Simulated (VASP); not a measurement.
# The low-index faces of Cu, part 2 of 4

How do surface energy, work function and relaxation of Cu depend on the face?

VASP 6.6.1; PBE; plane waves and PAW (Cu).

So far. Step 3 (The bulk reference, job self-consistent run, k-mesh …): The run ends at a pressure of 0.95 GPa.

### Step 4. Relaxing the slab, 7 atoms, face Cu(111)

System of this step: Cu(111). The cell holds 7 atoms: 7 Cu. Its edges and angles: a = 2.566 Å, b = 2.566 Å, c = 27.569 Å, α = 90.0°, β = 90.0°, γ = 60.0°. It derives from Cu. 7 layers of fcc Cu, cut at this functional's lattice. Vacuum lies along c.

All atoms relax at the fixed cell.

INCAR reads:

```
SYSTEM = Cu
PREC = Normal
ENCUT = 330
EDIFF = 1E-05
NELM = 120
ISMEAR = 1
SIGMA = 0.15
LREAL = .FALSE.
ALGO = Fast
GGA = PE
NBANDS = 47
LASPH = .TRUE.
LORBIT = 11
LWAVE = .FALSE.
LCHARG = .FALSE.
KPAR = 4
IBRION = 2
NSW = 40
ISIF = 2
EDIFFG = -0.03
POTIM = 0.4
MAXMIX = 40
```

POSCAR reads:

```
Cu
1.0
    2.5656253249      0.0000000000      0.0000000000
    1.2828126624      2.2218967079      0.0000000000
    0.0000000000      0.0000000000     27.5689458342
Cu
7
Direct
    0.0000000000      0.0000000000      0.2720452200
    0.3333333300      0.3333333300      0.3480301500
    0.6666666700      0.6666666700      0.4240150700
    0.0000000000      0.0000000000      0.5000000000
    0.3333333300      0.3333333300      0.5759849300
    0.6666666700      0.6666666700      0.6519698500
    0.0000000000      0.0000000000      0.7279547800
```

KPOINTS reads:

```
Automatic mesh
0
Gamma
15 15 1
0 0 0
```

The projector-augmented-wave data sets are Cu (PBE family, release 64).

The run is started by

```sh
$ mpirun -np 4 vasp_std
```

The log of the run:

```text
[banner, memory and clock lines left out]
running    4 mpi-ranks, on    1 nodes
 distrk:  each k-point on    1 cores,    4 groups
 distr:  one band on    1 cores,    1 groups

 POSCAR found type information on POSCAR Cu
 POSCAR found :  1 types and       7 ions
 LDA part: xc-table for (Slater+PW92), standard interpolation
 POSCAR, INCAR and KPOINTS ok, starting setup
 FFT: planning ... GRIDC
 FFT: planning ... GRID_SOFT
 FFT: planning ... GRID
 WAVECAR not read
 entering main loop
       N       E                     dE             d eps       ncg     rms          rms(c)
DAV:   1     0.617832806742E+03    0.61783E+03   -0.26331E+04  2538   0.175E+03
DAV:   2     0.371215710939E+02   -0.58071E+03   -0.56419E+03  2538   0.392E+02
DAV:   3    -0.290265618724E+02   -0.66148E+02   -0.61051E+02  2650   0.183E+02
DAV:   4    -0.310821223072E+02   -0.20556E+01   -0.20449E+01  2928   0.433E+01
DAV:   5    -0.311300112194E+02   -0.47889E-01   -0.47875E-01  2922   0.517E+00    0.198E+01
RMM:   6    -0.275449602073E+02    0.35851E+01   -0.65601E+01  2550   0.973E+01    0.109E+01
RMM:   7    -0.252985203967E+02    0.22464E+01   -0.13664E+01  2541   0.482E+01    0.204E+00
RMM:   8    -0.253665763940E+02   -0.68056E-01   -0.71606E-01  2593   0.622E+00    0.219E+00
RMM:   9    -0.252477383863E+02    0.11884E+00   -0.27236E-01  2568   0.533E+00    0.398E-01
RMM:  10    -0.252459962647E+02    0.17421E-02   -0.88343E-02  2664   0.215E+00    0.390E-01
RMM:  11    -0.252455301776E+02    0.46609E-03   -0.21792E-02  2617   0.125E+00    0.158E-01
RMM:  12    -0.252450121790E+02    0.51800E-03   -0.80882E-03  2755   0.620E-01    0.879E-02
RMM:  13    -0.252449317726E+02    0.80406E-04   -0.19505E-03  2580   0.389E-01    0.395E-02
RMM:  14    -0.252449276387E+02    0.41338E-05   -0.83283E-04  2786   0.226E-01    0.421E-02
RMM:  15    -0.252449212111E+02    0.64276E-05   -0.25694E-04  2581   0.138E-01    0.136E-02
RMM:  16    -0.252449793163E+02   -0.58105E-04   -0.12465E-04  2463   0.799E-02    0.107E-02
RMM:  17    -0.252450878199E+02   -0.10850E-03   -0.59192E-05  1934   0.511E-02    0.634E-03
RMM:  18    -0.252451279409E+02   -0.40121E-04   -0.25144E-05  1611   0.394E-02    0.639E-03
RMM:  19    -0.252451456090E+02   -0.17668E-04   -0.15172E-05  1498   0.399E-02    0.490E-03
RMM:  20    -0.252451621208E+02   -0.16512E-04   -0.12021E-05  1464   0.385E-02    0.672E-03
RMM:  21    -0.252451703430E+02   -0.82222E-05   -0.60823E-06  1431   0.303E-02
   1 F= -.25245170E+02 E0= -.25245436E+02  d E =-.252452E+02
 curvature:   0.00 expect dE= 0.000E+00 dE for cont linesearch  0.000E+00
 trial: gam= 0.00000 g(F)=  0.386E-03 g(S)=  0.000E+00 ort = 0.000E+00 (trialstep = 0.100E+01)
 search vector abs. value=  0.386E-03
 bond charge predicted
       N       E                     dE             d eps       ncg     rms          rms(c)
DAV:   1    -0.252453702963E+02   -0.20818E-03   -0.85046E-02  2867   0.141E+00    0.193E-02
RMM:   2    -0.252454393258E+02   -0.69030E-04   -0.96837E-04  2556   0.326E-01    0.149E-02
RMM:   3    -0.252454846989E+02   -0.45373E-04   -0.51564E-04  3279   0.154E-01    0.177E-02
RMM:   4    -0.252454869000E+02   -0.22011E-05   -0.38675E-05  1735   0.441E-02
   2 F= -.25245487E+02 E0= -.25245746E+02  d E =-.316557E-03
 trial-energy change:   -0.000317  1 .order   -0.000298   -0.000386   -0.000210
 step:   2.1952(harm=  2.1952)  dis= 0.00500  next Energy=   -25.245594 (dE=-0.424E-03)
 bond charge predicted
       N       E                     dE             d eps       ncg     rms          rms(c)
DAV:   1    -0.252455181592E+02   -0.33460E-04   -0.12361E-01  2741   0.172E+00    0.252E-02
RMM:   2    -0.252456264462E+02   -0.10829E-03   -0.13695E-03  2559   0.411E-01    0.243E-02
RMM:   3    -0.252457060016E+02   -0.79555E-04   -0.59647E-04  2757   0.179E-01    0.999E-03
RMM:   4    -0.252457426536E+02   -0.36652E-04   -0.15158E-04  2605   0.847E-02    0.392E-03
RMM:   5    -0.252457507879E+02   -0.81343E-05   -0.97293E-06  1418   0.288E-02
   3 F= -.25245751E+02 E0= -.25246010E+02  d E =-.580445E-03
 curvature:  -1.10 expect dE=-0.433E-04 dE for cont linesearch -0.188E-04
 trial: gam=-0.10838 g(F)=  0.395E-04 g(S)=  0.000E+00 ort = 0.813E-04 (trialstep = 0.124E+01)
 search vector abs. value=  0.264E-04
 reached required accuracy - stopping structural energy minimisation
```

It took 47 s on 4 MPI ranks of AMD EPYC 7R43, shared host; peak memory 0.65 GiB; 3 min of CPU time.

From OUTCAR (step 4):

```text
  LATTYP: Found a hexagonal cell.
 ALAT       =     2.5656253248
 C/A-ratio  =    10.7455073691

 Subroutine GETGRP returns: Found 12 space group operations
 (whereof 12 operations were pure point group operations)

The static configuration has the point symmetry D_3d.

 Found     27 irreducible k-points:

   k-points           NKPTS =     27   k-points in BZ     NKDIM =     27   number of bands    NBANDS=     47

   dimension x,y,z NGX =    12 NGY =   12 NGZ =  126
   dimension x,y,z NGXF=    24 NGYF=   24 NGZF=  252

   ENCUT  =  330.0 eV  24.25 Ry    4.92 a.u.   3.80  3.80 40.84*2*pi/ulx,y,z

   NELECT =      77.0000    total number of electrons

 E-fermi :   1.8364

 k-point     1 :       0.0000    0.0000    0.0000
  band No.  band energies     occupation
    ...
     39       0.1186      2.00000
     40       0.1400      2.00000
     41       0.1400      2.00000
     42       1.0318      2.00000
     43       1.3871      2.00019
     44       5.8460      0.00000
     45       6.3149      0.00000
     46       6.5810      0.00000
     47       7.7355      0.00000

 k-point     2 :       0.0667   -0.0000    0.0000
  band No.  band energies     occupation
    ...
     39       0.1187      2.00000
     40       0.1413      2.00000
     41       0.3213      2.00000
     42       1.3520      2.00005
     43       1.7725      1.65384
     44       5.9418      0.00000
     45       6.4413      0.00000
     46       6.6946      0.00000
     47       7.8659      0.00000

  Total       -1.2250107     -1.2250107      0.1217179      0.0000000      0.0000000      0.0000000
  in kB      -12.4885844    -12.4885844      1.2408744      0.0000000      0.0000000      0.0000000
  external PRESSURE =      -7.9120981 kB  Pullay stress =       0.0000000 kB

  energy-cutoff  :      330.00
  volume of cell :      157.16
      direct lattice vectors                 reciprocal lattice vectors
     2.565625325  0.000000000  0.000000000     0.389768526 -0.225032963  0.000000000
     1.282812662  2.221896708  0.000000000     0.000000000  0.450065926  0.000000000
     0.000000000  0.000000000 27.568945834     0.000000000  0.000000000  0.036272696

 POSITION                                       TOTAL-FORCE (eV/Angst)
 -----------------------------------------------------------------------------------
      0.00000      0.00000      7.50289        -0.000000     -0.000000      0.001164
      1.28281      0.74063      9.58982        -0.000000     -0.000000     -0.010940
      2.56563      1.48126     11.68807         0.000000     -0.000000     -0.019756
      0.00000      0.00000     13.78447        -0.000000      0.000000      0.000000
      1.28281      0.74063     15.88087         0.000000      0.000000      0.019756
      2.56563      1.48126     17.97912        -0.000000      0.000000      0.010940
      0.00000      0.00000     20.06605         0.000000      0.000000     -0.001164
 -----------------------------------------------------------------------------------
    total drift:                                0.000000      0.000000      0.000000

  FREE ENERGIE OF THE ION-ELECTRON SYSTEM (eV)
  ---------------------------------------------------
  free  energy   TOTEN  =       -25.2457507879 eV

  energy  without entropy=      -25.2465272342  energy(sigma->0) =      -25.24600960

 total charge
# of ion       s       p       d       tot
------------------------------------------
    1        0.448   0.287   9.182   9.917
    2        0.442   0.370   9.174   9.985
    3        0.442   0.374   9.168   9.984
    4        0.444   0.376   9.167   9.986
    5        0.442   0.374   9.168   9.984
    6        0.442   0.370   9.174   9.985
    7        0.448   0.287   9.182   9.917
--------------------------------------------------
tot          3.107   2.437  64.214  69.759

[... 1 part as in an earlier step ...]

[... 7 further parts left out ...]
```

The run keeps the 12 symmetry operations of its start, so it cannot find a distortion of lower symmetry.

The steps of the relaxation:

| step | energy less that of the first step (eV) | largest force (eV/Å) |
| --- | --- | --- |
| 1 | 0.0000 | 0.0591 |
| 2 | -0.0003 | 0.0310 |
| 3 | -0.0006 | 0.0198 |

The relaxed structure:

```xyz
7
Lattice="2.5656 0.0000 0.0000 1.2828 2.2219 0.0000 0.0000 0.0000 27.5689" Properties=species:S:1:pos:R:3
Cu    0.0000    0.0000    7.5029
Cu    1.2828    0.7406    9.5898
Cu    2.5656    1.4813   11.6881
Cu    0.0000    0.0000   13.7845
Cu    1.2828    0.7406   15.8809
Cu    2.5656    1.4813   17.9791
Cu    0.0000    0.0000   20.0661
```

Numbers from this step:

```
electronic cycles       : 30
electrons               : 77
free energy (TOTEN)     : -25.25 eV
energy at zero smearing : -25.25 eV
Fermi energy            : 1.836 eV
```

The run ended after 3 ionic steps, 0.001 eV below its first step, once the forces on the free atoms met EDIFFG = -0.03.

### Step 5. Vacuum level and density of states, 7 atoms, face Cu(111)

A static run writes the electrostatic potential without exchange and correlation (LVHAR), which is flat in the vacuum and gives the level to count from. The dipole correction cancels the field that unlike faces would set up across the vacuum.

INCAR reads:

```
SYSTEM = Cu
PREC = Normal
ENCUT = 330
EDIFF = 1E-06
NELM = 120
ISMEAR = 1
SIGMA = 0.15
LREAL = .FALSE.
ALGO = Fast
GGA = PE
NBANDS = 47
LASPH = .TRUE.
LORBIT = 11
LWAVE = .FALSE.
LCHARG = .TRUE.
KPAR = 4
IDIPOL = 3
LDIPOL = .TRUE.
DIPOL = 0.5 0.5 0.5
LVHAR = .TRUE.
LVACPOTAV = .TRUE.
NEDOS = 1500
```

POSCAR reads:

```
Cu
1.0
    2.5656253249      0.0000000000      0.0000000000
    1.2828126624      2.2218967079      0.0000000000
    0.0000000000      0.0000000000     27.5689458342
Cu
7
Direct
    0.0000000000      0.0000000000      0.2721502258
    0.3333333300      0.3333333300      0.3478486731
    0.6666666700      0.6666666700      0.4239579023
    0.0000000000      0.0000000000      0.5000000000
    0.3333333300      0.3333333300      0.5760420977
    0.6666666700      0.6666666700      0.6521513269
    0.0000000000      0.0000000000      0.7278497742
```

KPOINTS is that of step 4.

The run is started by

```sh
$ mpirun -np 4 vasp_std
```

The log of the run:

```text
[... set-up lines as in an earlier step ...]
 entering main loop
       N       E                     dE             d eps       ncg     rms          rms(c)
DAV:   1     0.618007667004E+03    0.61801E+03   -0.26332E+04  2538   0.175E+03
DAV:   2     0.371928711675E+02   -0.58081E+03   -0.56427E+03  2538   0.392E+02
DAV:   3    -0.290108213238E+02   -0.66204E+02   -0.61116E+02  2629   0.183E+02
DAV:   4    -0.310841053774E+02   -0.20733E+01   -0.20626E+01  2935   0.433E+01
DAV:   5    -0.311318349444E+02   -0.47730E-01   -0.47717E-01  2899   0.517E+00    0.198E+01
RMM:   6    -0.275424324993E+02    0.35894E+01   -0.65561E+01  2688   0.973E+01    0.109E+01
RMM:   7    -0.253005613689E+02    0.22419E+01   -0.13642E+01  2639   0.481E+01    0.205E+00
RMM:   8    -0.253652959717E+02   -0.64735E-01   -0.71914E-01  2784   0.624E+00    0.218E+00
RMM:   9    -0.252482780527E+02    0.11702E+00   -0.27274E-01  2745   0.532E+00    0.398E-01
RMM:  10    -0.252465843062E+02    0.16937E-02   -0.88773E-02  2895   0.215E+00    0.389E-01
RMM:  11    -0.252461275234E+02    0.45678E-03   -0.21858E-02  2840   0.125E+00    0.158E-01
RMM:  12    -0.252456035864E+02    0.52394E-03   -0.81190E-03  2969   0.623E-01    0.871E-02
RMM:  13    -0.252455194519E+02    0.84134E-04   -0.19328E-03  2842   0.387E-01    0.395E-02
RMM:  14    -0.252455122880E+02    0.71639E-05   -0.82997E-04  3040   0.226E-01    0.423E-02
RMM:  15    -0.252455023030E+02    0.99850E-05   -0.25369E-04  2872   0.137E-01    0.134E-02
RMM:  16    -0.252455572579E+02   -0.54955E-04   -0.12563E-04  2953   0.794E-02    0.107E-02
RMM:  17    -0.252456642090E+02   -0.10695E-03   -0.58157E-05  2970   0.492E-02    0.609E-03
RMM:  18    -0.252457035060E+02   -0.39297E-04   -0.21515E-05  2771   0.328E-02    0.542E-03
RMM:  19    -0.252457229468E+02   -0.19441E-04   -0.11749E-05  2682   0.297E-02    0.405E-03
RMM:  20    -0.252457388337E+02   -0.15887E-04   -0.78600E-06  2645   0.298E-02    0.544E-03
RMM:  21    -0.252457479593E+02   -0.91256E-05   -0.45118E-06  2267   0.250E-02    0.266E-03
RMM:  22    -0.252457514762E+02   -0.35168E-05   -0.11244E-06  1616   0.104E-02    0.234E-03
RMM:  23    -0.252457528386E+02   -0.13624E-05   -0.61443E-07  1628   0.829E-03    0.207E-03
RMM:  24    -0.252457530163E+02   -0.17772E-06   -0.28182E-07  1546   0.579E-03
 -----------------------------------------------------------------------------
|                                                                             |
|           W    W    AA    RRRRR   N    N  II  N    N   GGGG   !!!           |
|           W    W   A  A   R    R  NN   N  II  NN   N  G    G  !!!           |
|           W    W  A    A  R    R  N N  N  II  N N  N  G       !!!           |
|           W WW W  AAAAAA  RRRRR   N  N N  II  N  N N  G  GGG   !            |
|           WW  WW  A    A  R   R   N   NN  II  N   NN  G    G                |
|           W    W  A    A  R    R  N    N  II  N    N   GGGG   !!!           |
|                                                                             |
|     Did not find any points to average over, which means that no vacuum     |
|     field-free region was found. Please increase the size of  your cell     |
|     in the dimension of the dipole correction to obtain accurate            |
|     workfunction values.                                                    |
|                                                                             |
 -----------------------------------------------------------------------------

   1 F= -.25245753E+02 E0= -.25246010E+02  d E =0.770201E-03
```

Run time: 32 s. Hardware: 4 MPI ranks; peak memory 0.63 GiB; 2.1 min of CPU time.

From OUTCAR (step 5):

```text
   NELECT =      77.0000    total number of electrons

 dipolmoment           0.000000      0.000000      0.000000 electrons x Angstroem

 E-fermi :   1.8363

 k-point     1 :       0.0000    0.0000    0.0000
  band No.  band energies     occupation
    ...
     39       0.1185      2.00000
     40       0.1399      2.00000
     41       0.1399      2.00000
     42       1.0317      2.00000
     43       1.3870      2.00019
     44       5.8435      0.00000
     45       6.3078      0.00000
     46       6.5843      0.00000
     47       7.7468      0.00000

  Total       -1.1578566     -1.1578566      0.1867232      0.0000000      0.0000000      0.0000000
  in kB      -11.8039696    -11.8039696      1.9035822      0.0000000      0.0000000      0.0000000
  external PRESSURE =      -7.2347856 kB  Pullay stress =       0.0000000 kB

 POSITION                                       TOTAL-FORCE (eV/Angst)
 -----------------------------------------------------------------------------------
      0.00000      0.00000      7.50289         0.000000     -0.000000      0.006195
      1.28281      0.74063      9.58982        -0.000000      0.000000     -0.019445
      2.56563      1.48126     11.68807        -0.000000     -0.000000     -0.023224
      0.00000      0.00000     13.78447        -0.000000      0.000000      0.000000
      1.28281      0.74063     15.88087        -0.000000      0.000000      0.023224
      2.56563      1.48126     17.97912         0.000000      0.000000      0.019445
      0.00000      0.00000     20.06605         0.000000      0.000000     -0.006195
 -----------------------------------------------------------------------------------
    total drift:                                0.000000      0.000000      0.000000

  FREE ENERGIE OF THE ION-ELECTRON SYSTEM (eV)
  ---------------------------------------------------
  free  energy   TOTEN  =       -25.2457530163 eV

  energy  without entropy=      -25.2465232171  energy(sigma->0) =      -25.24600975

 vacuum level on the upper side and lower side of the slab         6.575         6.575

[... 7 parts as in an earlier step ...]

[... 10 further parts left out ...]
```

Numbers from this step:

```yaml
electronic_cycles: 24
dipole_moment: 0, 0, 0 e·Å
vacuum_levels: 6.595, 6.595 eV
work_functions_of_the_upper_and_lower_face: 4.759, 4.759 eV
```

The planar average of the electrostatic potential oscillates, so the rows of the table below give means over windows of 2.08 Å about each position, cut where the curve ends. Its maxima inside the range that stand out by 2 % of the span (Å: eV): 8.5: 0.383, 10.6: 0.358, 12.7: 0.298, 14.9: 0.298, 17.0: 0.358, 19.0: 0.383. Its minima: 7.5: -14.8, 9.6: -15.1, 11.7: -15.1, 13.8: -15.1, 15.9: -15.1, 17.9: -15.1, 20.0: -14.8.

Zero at the Fermi level. Planar average of the electrostatic potential against height; means over each step:

height (Å), planar average of the electrostatic potential (eV) and a bar from the least value:
```
     1.04        4.8 ##############################
     3.12        4.8 ##############################
     5.20        4.4 #############################
     7.28       -7.0 ##
     9.36       -7.6 
    11.44       -7.6 
    13.52       -7.6 
    15.60       -7.6 
    17.68       -7.6 
    19.76       -7.4 
    21.84        3.5 ###########################
    23.92        4.8 ##############################
    26.00        4.8 ##############################
```

Density of states in the PAW spheres, an atom over height of the layer and energy from the Fermi level.

Ten even steps from '_' (0.03 states/eV) to '@' (4.90 states/eV), each cell a mean:
```
______________
______________
______________
______________
______________
**==------==**
@@####%%####@@
##++##**##++##
@@****++****@@
++**######**++
--==++++++==--
::==------==::
..----------..
__::::..::::__
__..........__
______________
______________
______________
______________
______________
______________
______________
```
Columns: height of the layer (Å) from 7.5 to 20.1; rows upwards: energy from the Fermi level (eV) from -7.9 to 0.5.

Valence density in the ca plane at fractional y = 0.000, with atoms of Cu within 0.2 Å of it. It is the smooth field of the valence electrons, not physical close to the nuclei.

Values in units of 1e0 e/Å³, 5 rows by 16 columns, each cell a mean:
```
0.2 0.2 0.2 0.3 4.8 2.9 0.2 0.2 0.2 0.2 2.2 5.6 0.1 0.0 0.0 0.0
0.5 0.3 0.5 0.3 0.6 0.4 0.4 0.4 0.3 0.4 0.4 0.6 0.1 0.0 0.0 0.0
0.7 0.3 0.7 0.4 0.3 0.2 0.5 0.5 0.5 0.6 0.2 0.2 0.1 0.0 0.0 0.0
0.4 0.2 0.3 0.3 1.5 1.0 0.3 0.3 0.3 0.3 0.8 1.7 0.1 0.0 0.0 0.0
0.2 0.2 0.2 0.2 7.2 4.4 0.2 0.2 0.2 0.2 3.3 8.4 0.1 0.0 0.0 0.0
```
Columns run along c (16.0 Å, from fractional 0.33 to 0.91 of the cell), rows up along a (2.6 Å). Atoms in or near the plane, at fractional coordinates: Cu at (0.50, 0.00), Cu at (0.73, 0.00).

The map of layer states is cut here 0.5 eV above the Fermi level, so it leaves out the states above that.

The vacuum level lies 4.76 eV above the Fermi level at the upper face; both faces agree, as the slab has next to no dipole.

The program found no field-free point at its default tolerance, and its printed vacuum level lies off the flat part of the planar average, by -0.02 eV at the upper face; the levels here are read from the flat part.

On this mesh the fine structure of the density of states is sampling noise, and high empty states may be cut by the number of bands.

(Part 2 of 4 ends here.)

[Lines on the potential files, build, host, timing and source positions are cut from VASP's logs without a mark.]

[Logs are printed without paths, hosts, clocks, repeated set-up lines and the standing remarks that a program may print on its own settings, such as how far it seeks lower states.]

[Hosts, paths, dates, database ids (printed as entryN), source tags and the programs' standing remarks are cut or masked in the printed files.]

[Runs that stopped without an error message from VASP are left out.]

[In band tables of VASP the shares of atoms and orbitals are scaled to a sum of 1 inside the atoms' spheres.]
